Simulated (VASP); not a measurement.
# CaTi7O15 (a cell with a defect) in VASP: single point with LDA

Aim: the single point of CaTi7O15 (a cell with a defect) with LDA.

All numbers are computed with VASP 6.6.1; they aren't measurements. Logs are shortened: lines on timing, memory, paths and dates and some standing lists are left out, and cuts for length are marked.

## (1) The cell of the first run

The cell holds a defect, 23 atoms: a = 6.494 Å, b = 6.494 Å, c = 7.488 Å, α = 115.70°, β = 64.30°, γ = 90.00°.

## (2) Single point, LDA

The input, INCAR:

```
ALGO     = Normal         # electronic algorithm
EDIFF    = 1E-6           # SCF threshold, eV
ENCUT    = 520            # plane-wave cutoff, eV
GGA      = CA             # functional
ISIF     = 2              # what is computed and relaxed
ISMEAR   = 0              # smearing method
ISYM     = 0            
LASPH    = True           # aspherical terms in the spheres
LCHARG   = False          # write CHGCAR
LREAL    = Auto         
LWAVE    = False          # write WAVECAR
NBANDS   = 109            # bands
NELM     = 60             # most SCF steps
PREC     = Accurate       # precision mode
SIGMA    = 0.01           # smearing width, eV
```

The input, KPOINTS:

```
k-points
0
Gamma
  3 3 2
```

The input, POSCAR:

```
CaTi7O15
1.0
   -4.5922000000     -4.5922000000      0.0000000000
   -4.5922000000      4.5922000000      0.0000000000
    0.0000000000     -4.5922000000     -5.9148000000
Ca Ti O
1 7 15
Direct
   -0.0102331882     -0.0869911758      0.0204663764
    0.2425534373      0.7647273011      0.5148931255
    0.4853803574      0.5264257217      0.0292392852
    0.7263732905      0.3073604778      0.5472534189
    0.6226415313      0.9082106793      0.7547169375
    0.8734206524      0.5675221851      0.2531586952
    0.1306165401      0.3517974570      0.7387669197
    0.3819043311      0.1272857706      0.2361913378
    0.6871754619      0.0071784615     -0.0055580320
    0.9498682592      0.7550982106      0.4830192763
    0.1843303221      0.5285695321      0.0065283033
    0.4601147896      0.2351013314      0.4927317602
    0.6199434420      0.2008971912      0.7601131161
    0.1570986674      0.6240362368      0.6858026653
    0.3798579241      0.4296703716      0.2402841518
    0.3183825701      0.0071784615     -0.0055580320
    0.5671124645      0.7550982106      0.4830192763
    0.8091413747      0.5285695321      0.0065283033
    0.0471534502      0.2351013314      0.4927317602
    0.6182866677      0.5968761808      0.7634266646
    0.8684515633      0.3021868347      0.2630968733
    0.1289600150      0.0684311959      0.7420799700
    0.3764660765      0.8297085009      0.2470678470
```

Potentials or basis: VASP PAW LDA potentials, release 64 (Ca_sv, Ti_sv, O).

On the command line:

```
$ cat potpaw_LDA.64/Ca_sv/POTCAR potpaw_LDA.64/Ti_sv/POTCAR potpaw_LDA.64/O/POTCAR > POTCAR
$ mpirun -np 1 vasp_std > vasp.out
```

OUTCAR:

```text
EDIFF = 1E-6
   ENCUT = 520
   GGA = CA
   ISIF = 2
   ISMEAR = 0
   ISYM = 0
   LASPH = True
   LREAL = Auto
   NELM = 60
   PREC = Accurate

 ion  position               nearest neighbor table
   1  0.990  0.913  0.020-  14 2.13  16 2.17   9 2.17  21 2.26  22 2.52
   2  0.243  0.765  0.515-  14 1.78  22 1.82  17 2.01  10 2.01  23 2.04  15 2.07   3 2.87
   3  0.485  0.526  0.029-  23 1.80  15 1.81  13 2.02  11 2.04  18 2.04  20 2.05   4 2.85   2 2.87

   4  0.726  0.307  0.547-  20 1.74  13 1.87  21 1.90  12 1.96  19 1.96   3 2.85
   5  0.623  0.908  0.755-   9 1.86  16 1.86  13 1.88  10 2.03  17 2.03  20 2.05   8 2.85
   6  0.873  0.568  0.253-  21 1.76  17 1.90  10 1.90  18 1.98  11 1.98
   7  0.131  0.352  0.739-  22 1.85  14 1.97  19 1.98  12 1.98  18 2.02  11 2.02
   8  0.382  0.127  0.236-   9 1.87  16 1.87  15 1.95  23 1.97  12 2.03  19 2.03   5 2.85
   9  0.687  0.007  0.994-   5 1.86   8 1.87   1 2.17
  10  0.950  0.755  0.483-   6 1.90   2 2.01   5 2.03
  11  0.184  0.529  0.007-   6 1.98   7 2.02   3 2.04
  12  0.460  0.235  0.493-   4 1.96   7 1.98   8 2.03
  13  0.620  0.201  0.760-   4 1.87   5 1.88   3 2.02
  14  0.157  0.624  0.686-   2 1.78   7 1.97   1 2.13
  15  0.380  0.430  0.240-   3 1.81   8 1.95   2 2.07
  16  0.318  0.007  0.994-   5 1.86   8 1.87   1 2.17
  17  0.567  0.755  0.483-   6 1.90   2 2.01   5 2.03
  18  0.809  0.529  0.007-   6 1.98   7 2.02   3 2.04
  19  0.047  0.235  0.493-   4 1.96   7 1.98   8 2.03
  20  0.618  0.597  0.763-   4 1.74   5 2.05   3 2.05
  21  0.868  0.302  0.263-   6 1.76   4 1.90   1 2.26
  22  0.129  0.068  0.742-   2 1.82   7 1.85   1 2.52
  23  0.376  0.830  0.247-   3 1.80   8 1.97   2 2.04

IMPORTANT INFORMATION: All symmetrisations will be switched off!
NOSYMM: (Re-)initialisation of all symmetry stuff for point group C_1.

----------------------------------------------------------------------------------------

                                     Primitive cell

  volume of cell :     249.4662

  direct lattice vectors                    reciprocal lattice vectors
    -4.592200000 -4.592200000  0.000000000    -0.108880275 -0.108880275  0.084533712
    -4.592200000  4.592200000  0.000000000    -0.108880275  0.108880275 -0.084533712
     0.000000000 -4.592200000 -5.914800000     0.000000000  0.000000000 -0.169067424

  length of vectors
     6.494351521  6.494351521  7.488201378     0.175658126  0.175658126  0.169067424

  position of ions in fractional coordinates (direct lattice)
     0.989766812  0.913008824  0.020466376
     0.242553437  0.764727301  0.514893126
     0.485380357  0.526425722  0.029239285
     0.726373290  0.307360478  0.547253419
     0.622641531  0.908210679  0.754716937
     0.873420652  0.567522185  0.253158695
[... 15 lines left out ...]
     0.128960015  0.068431196  0.742079970
     0.376466077  0.829708501  0.247067847

  ion indices of the primitive-cell ions
   primitive index   ion index
                 1           1
                 2           2
                 3           3
                 4           4
                 5           5
                 6           6
[... 15 lines left out ...]
                22          22
                23          23

----------------------------------------------------------------------------------------

 KPOINTS: k-points

Automatic generation of k-mesh.
 Grid dimensions read from file:
 generate k-points for:    3    3    2

 Generating k-lattice:

  Cartesian coordinates                     Fractional coordinates (reciprocal lattice)
    -0.036293425 -0.036293425  0.028177904     0.333333333  0.000000000 -0.000000000
    -0.036293425  0.036293425 -0.028177904     0.000000000  0.333333333  0.000000000
     0.000000000  0.000000000 -0.084533712     0.000000000  0.000000000  0.500000000

  Length of vectors
     0.058552709  0.058552709  0.084533712

  Shift w.r.t. Gamma in fractional coordinates (k-lattice)
     0.000000000  0.000000000  0.000000000

 -----------------------------------------------------------------------------
|                                                                             |
|           W    W    AA    RRRRR   N    N  II  N    N   GGGG   !!!           |
|           W    W   A  A   R    R  NN   N  II  NN   N  G    G  !!!           |
|           W    W  A    A  R    R  N N  N  II  N N  N  G       !!!           |
|           W WW W  AAAAAA  RRRRR   N  N N  II  N  N N  G  GGG   !            |
|           WW  WW  A    A  R   R   N   NN  II  N   NN  G    G                |
|           W    W  A    A  R    R  N    N  II  N    N   GGGG   !!!           |
|                                                                             |
|     Your reciprocal lattice and k-lattice belong to different lattice       |
|     classes:                                                                |
|                                                                             |
|        The reciprocal lattice is body-centered tetragonal,                  |
|        whereas your k-lattice is base-centered monoclinic.                  |
|                                                                             |
|     Results are often still useful ...                                      |
|                                                                             |
 -----------------------------------------------------------------------------

 WARNING: IBZKPT: internal override: KBLOWUP is changed to .FALSE.
      ... skipping the blow-up phase ...

 Subroutine IBZKPT returns following result:
 ===========================================

 Found     10 irreducible k-points:

 Following reciprocal coordinates:
            Coordinates               Weight
  0.000000  0.000000  0.000000      1.000000
  0.333333  0.000000 -0.000000      2.000000
  0.000000  0.333333  0.000000      2.000000
  0.333333  0.333333  0.000000      2.000000
 -0.333333  0.333333  0.000000      2.000000
  0.000000  0.000000  0.500000      1.000000
  0.333333  0.000000  0.500000      2.000000
  0.000000  0.333333  0.500000      2.000000
  0.333333  0.333333  0.500000      2.000000
 -0.333333  0.333333  0.500000      2.000000
   k-points           NKPTS =     10   k-points in BZ     NKDIM =     10   number of bands    NBANDS=    109
   number of dos      NEDOS =    301   number of ions     NIONS =     23
   total plane-waves  NPLWV = 129024
   dimension x,y,z NGX =    48 NGY =   48 NGZ =   56
   dimension x,y,z NGXF=    96 NGYF=   96 NGZF=  112
   ions per type =               1   7  15
   NGX,Y,Z   is equivalent  to a cutoff of  12.29, 12.29, 12.43 a.u.
   NGXF,Y,Z  is equivalent  to a cutoff of  24.57, 24.57, 24.87 a.u.
 SYSTEM =  unknown system
   PREC   = accura    normal or accurate (medium, high low for compatibility)
   ISTART =      0    job   : 0-new  1-cont  2-samecut
   ICHARG =      2    charge: 1-file 2-atom 10-const
   ISPIN  =      1    spin polarized calculation?
   LNONCOLLINEAR =      F non collinear calculations
   LSORBIT =      F    spin-orbit coupling
   LASPH  =      T    aspherical Exc in radial PAW
   ENCUT  =  520.0 eV  38.22 Ry    6.18 a.u.  12.08 12.08 13.92*2*pi/ulx,y,z
   NELM   =     60;   NELMIN=  2; NELMDL= -5     # of ELM steps
   EDIFF  = 0.1E-05   stopping-criterion for ELM
   LREAL  =      T    real-space projection
   EDIFFG = 0.1E-04   stopping-criterion for IOM
   NSW    =      0    number of steps for IOM
   IBRION =     -1    ionic relax: 0-MD 1-quasi-New 2-CG
   NFREE  =      0    steps in history (QN), initial steepest desc. (CG)
   ISIF   =      2    stress and relaxation
   ISYM   =      0    0-nonsym 1-usesym 2-fastsym
   POTIM  = 0.5000    time-step for ionic-motion
   TEBEG  =    0.0;   TEEND  =   0.0 temperature during run
   PSTRESS=    0.0 pullay stress
   NELECT =     184.0000    total number of electrons
   NUPDOWN=      -1.0000    fix difference up-down
   EMIN   =  10.00;   EMAX   =-10.00  energy-range for DOS
   EFERMI =   0.00;   METHOD = LEGACY
   ISMEAR =     0;   SIGMA  =   0.01  broadening in eV -4-tet -1-fermi 0-gaus
   EFERMI_NEDOS =   21; number of points for ismear=-14 and -15
   IALGO  =     38    algorithm
   IMIX   =      4    mixing-type and parameters
     AMIX     =   0.40;   BMIX     =  1.00
     AMIX_MAG =   1.60;   BMIX_MAG =  1.00
  volume/ion in A,a.u.               =      10.85        73.19
  Fermi-wavevector in a.u.,A,eV,Ry     =   1.479143  2.795175 29.767705  2.187865
  Thomas-Fermi vector in A             =   2.593337
   LORBIT       =      0    0 simple, 1 ext, 2 COOP (PROOUT), +10 PAW based schemes
   GGA     = CA    functional components
   LHFCALC =     F    Hartree Fock is set to
   AEXX    =    0.0000 exact exchange contribution
   IVDW    =     0    specifies the selected vdW correction
   LEPSILON=     F    determine dielectric tensor
   LRPA    =     F    only Hartree local field effects (RPA)
 non-spin polarized calculation
 Gauss-broadening in eV      SIGMA  =   0.01
  energy-cutoff  :      520.00
  volume of cell :      249.47
 maximum number of plane-waves:      6734
   NGX = 25   NGY = 25   NGZ = 27

 number of electron     183.9999986 magnetization

 Free energy of the ion-electron system (eV)
  ---------------------------------------------------
  ext. energy  EPLUGINS =         0.00000000
  ---------------------------------------------------
  free energy    TOTEN  =      -218.36493131 eV

  energy without entropy =     -218.36493131  energy(sigma->0) =     -218.36493131

 E-fermi :   4.0641     XC(G=0): -11.7457

 val. band max:        3.9910187367   @ k =   0.0000   0.0000   0.0000
 cond. band min:       6.2683928581   @ k =   0.3333   0.3333   0.5000
 fundamental gap:      2.2773741214
 Fermi energy:         4.0640610250

 k-point     1 :       0.0000    0.0000    0.0000
  band No.  band energies     occupation
      1     -51.8431      2.00000
      2     -51.8131      2.00000
      3     -51.7505      2.00000
      4     -51.7416      2.00000
      5     -51.6376      2.00000
      6     -51.5678      2.00000
[... 1059 lines left out ...]
    103       7.4626      0.00000
    104       7.5632      0.00000
 [bands above 104 left out]

------------------------ aborting loop because EDIFF is reached ----------------------------------------

  FORCE on cell =-STRESS in cart. coord.  units (eV):
  Direction    XX          YY          ZZ          XY          YZ          ZX
  --------------------------------------------------------------------------------------
  -------------------------------------------------------------------------------------
  Total       -0.0657634     -0.0701935      2.1900601     -5.5695753     -1.8929941      1.8913042
  in kB       -0.4223605     -0.4508121     14.0654930    -35.7701706    -12.1576094     12.1467565
  external PRESSURE =       4.3974401 kB  Pullay stress =       0.0000000 kB

 VOLUME and BASIS-vectors are now :
 -----------------------------------------------------------------------------
  energy-cutoff  :      520.00
  volume of cell :      249.47
      direct lattice vectors                 reciprocal lattice vectors
    -4.592200000 -4.592200000  0.000000000    -0.108880275 -0.108880275  0.084533712
    -4.592200000  4.592200000  0.000000000    -0.108880275  0.108880275 -0.084533712
     0.000000000 -4.592200000 -5.914800000     0.000000000  0.000000000 -0.169067424

 POSITION                                       TOTAL-FORCE (eV/Angst)
 -----------------------------------------------------------------------------------
     -8.73793     -0.44647     -0.12105         0.024222     -0.025151     -0.064132
     -4.62563      0.03343     -3.04549        -0.023544      0.026398      0.189744
     -4.64642      0.05422     -0.17294        -0.003412      0.009925      0.232732
     -4.74711     -4.43729     -3.23689         0.088010     -0.082579      0.202063
     -7.02998     -2.15442     -4.46400         0.029560     -0.029934      0.179474
     -6.61710     -2.56730     -1.49738        -0.083227      0.083366      0.076236
[... 15 lines left out ...]
     -0.90646     -3.68574     -4.38925         0.008315     -0.013384     -0.092430
     -5.53899      0.94679     -1.46136        -0.047123      0.046587     -0.112779
 -----------------------------------------------------------------------------------
    total drift:                                0.008086      0.013172      0.000103

  FREE ENERGIE OF THE ION-ELECTRON SYSTEM (eV)
  ---------------------------------------------------
  free  energy   TOTEN  =      -218.3649313067 eV

  energy  without entropy=     -218.3649313067  energy(sigma->0) =     -218.36493131
```

It took 11 min on 1 thread of Intel Xeon Platinum 8488C (Sapphire Rapids), shared host; peak memory 0.37 GiB.

What came out:

| Item | Value |
| --- | --- |
| Free energy | -218.3649 eV |
| Pressure | 0.4 GPa |
| Largest force | 0.235 eV/Å |
| Band gap on the k mesh | 2.28 eV |

Forces in eV/Å, atoms in the order of the input:
```
Ca   0.024 -0.025 -0.064
Ti  -0.024  0.026  0.190
Ti  -0.003  0.010  0.233
Ti   0.088 -0.083  0.202
Ti   0.030 -0.030  0.179
Ti  -0.083  0.083  0.076
Ti  -0.038  0.040  0.035
Ti   0.002 -0.001 -0.070
O   -0.060 -0.046 -0.018
O   -0.033 -0.003 -0.063
O   -0.012 -0.004 -0.027
O   -0.005 -0.002 -0.004
O   -0.003  0.006 -0.076
O    0.076 -0.077 -0.021
O    0.036 -0.041 -0.109
O    0.047  0.057 -0.017
O    0.000  0.029 -0.062
O    0.004  0.013 -0.026
O    0.001  0.003 -0.003
O   -0.089  0.091 -0.161
O    0.081 -0.082  0.011
O    0.008 -0.013 -0.092
O   -0.047  0.047 -0.113
```

Caveat: the k points lie up to 0.48 Å⁻¹ apart.
